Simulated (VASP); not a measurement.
Computed with PBE GGA with D3 dispersion (Becke-Johnson damping), VASP's PBE PAW potentials (set 64) (plane waves; VASP 6.6.1).

VASP ran on this input.

### POSCAR
```
PtAl2
1.0
  0.0000000000   2.9407061879   2.9407061879
  2.9407061879   0.0000000000   2.9407061879
  2.9407061879   2.9407061879   0.0000000000
Al Pt
2 1
direct
  0.2500000000   0.2500000000   0.2500000000
  0.7500000000   0.7500000000   0.7500000000
  0.0000000000   0.0000000000   0.0000000000
```

### INCAR
```
! general
SYSTEM  = PtAl2
PREC    = Accurate
ENCUT   = 520   ! plane-wave cut-off (eV)
LREAL   = F   ! projection in real space or not
LASPH   = T
ICHARG  = 11

! electronic loop
EDIFF   = 1E-7
NELM    = 100   ! most electronic steps
ALGO    = Normal   ! blocked Davidson
LMAXMIX = 6   ! l cut-off of mixed one-centre charges

! smearing
ISMEAR  = 0
SIGMA   = 0.05   ! width (eV)

! functional
GGA     = PE   ! PBE
IVDW    = 12   ! D3, Becke-Johnson

! output
LWAVE   = F
LCHARG  = F
LORBIT  = 11   ! lm-projected
```

### KPOINTS
```
k-points along high-symmetry lines
15
Line-mode
Reciprocal
  0.000000   0.000000   0.000000 ! GAMMA
  0.500000   0.000000   0.500000 ! X

  0.500000   0.000000   0.500000 ! X
  0.625000   0.250000   0.625000 ! U

  0.375000   0.375000   0.750000 ! K
  0.000000   0.000000   0.000000 ! GAMMA

  0.000000   0.000000   0.000000 ! GAMMA
  0.500000   0.500000   0.500000 ! L

  0.500000   0.500000   0.500000 ! L
  0.500000   0.250000   0.750000 ! W

  0.500000   0.250000   0.750000 ! W
  0.500000   0.000000   0.500000 ! X
```

POTCAR, in this order: Al Pt (PBE.64 set). Program: vasp_std. Read from the step before: CHGCAR.

What VASP printed:

**OSZICAR**
```
       N       E                     dE             d eps       ncg     rms          rms(c)
DAV:   1     0.565788286241E+02    0.56579E+02   -0.67962E+03  2176   0.113E+03
DAV:   2    -0.148254893837E+02   -0.71404E+02   -0.63235E+02  2504   0.193E+02
DAV:   3    -0.166718411579E+02   -0.18464E+01   -0.18294E+01  2736   0.314E+01
DAV:   4    -0.166887788700E+02   -0.16938E-01   -0.16932E-01  2556   0.345E+00
DAV:   5    -0.166890849454E+02   -0.30608E-03   -0.30605E-03  2768   0.487E-01
DAV:   6    -0.166890925508E+02   -0.76054E-05   -0.76059E-05  2616   0.749E-02
DAV:   7    -0.166890927741E+02   -0.22335E-06   -0.22299E-06  2756   0.130E-02
DAV:   8    -0.166890927806E+02   -0.65013E-08   -0.62065E-08  2080   0.225E-03
   1 F= -.17992391E+02 E0= -.17991673E+02  d E =-.143740E-02
```

### OUTCAR
```
 val. band max:        8.5509848835   @ k =   0.5000   0.4464   0.5536

 cond. band min:       8.5847645930   @ k =   0.2500   0.0000   0.2500



 k-point     1 :       0.0000    0.0000    0.0000
  band No.  band energies     occupation
      1      -2.2591      2.00000
      2       2.9407      2.00000
      3       2.9407      2.00000
      4       2.9407      2.00000
      5       4.3129      2.00000
      6       4.3129      2.00000
      7      11.1407      0.00000
      8      11.9065      0.00000
      9      11.9065      0.00000
     10      11.9065      0.00000
     11      13.5651      0.00000
     12      13.5651      0.00000

 k-point     2 :       0.0357    0.0000    0.0357
  band No.  band energies     occupation
      1      -2.2353      2.00000
      2       2.9252      2.00000
      3       2.9496      2.00000
      4       2.9496      2.00000
      5       4.3005      2.00000
      6       4.3188      2.00000
      7      11.1434      0.00000
      8      11.6887      0.00000
      9      11.6887      0.00000
     10      11.7885      0.00000
     11      13.6136      0.00000
     12      13.7899      0.00000

 k-point     3 :       0.0714    0.0000    0.0714
  band No.  band energies     occupation
      1      -2.1639      2.00000
      2       2.8800      2.00000
      3       2.9764      2.00000
      4       2.9764      2.00000
      5       4.2636      2.00000
      6       4.3363      2.00000
      7      11.1511      0.00000
      8      11.2226      0.00000
      9      11.2226      0.00000
     10      11.4575      0.00000
     11      13.7550      0.00000
     12      13.7993      0.00000

 k-point     4 :       0.1071    0.0000    0.1071
  band No.  band energies     occupation
      1      -2.0453      2.00000
      2       2.8088      2.00000
      3       3.0212      2.00000
      4       3.0212      2.00000
      5       4.2036      2.00000
      6       4.3646      2.00000
      7      10.6868      0.00000
...
```

The density is held fixed in this step, so its total energy and stress have no physical meaning. Unless said otherwise, spin-orbit coupling is left out, though it shifts the bands of the heavy elements here.

The compound is PtAl2 in the fluorite structure. It was relaxed first. It is a metal: bands cross the Fermi level along the path, so the "val. band max" and "cond. band min" lines don't mark a band gap.
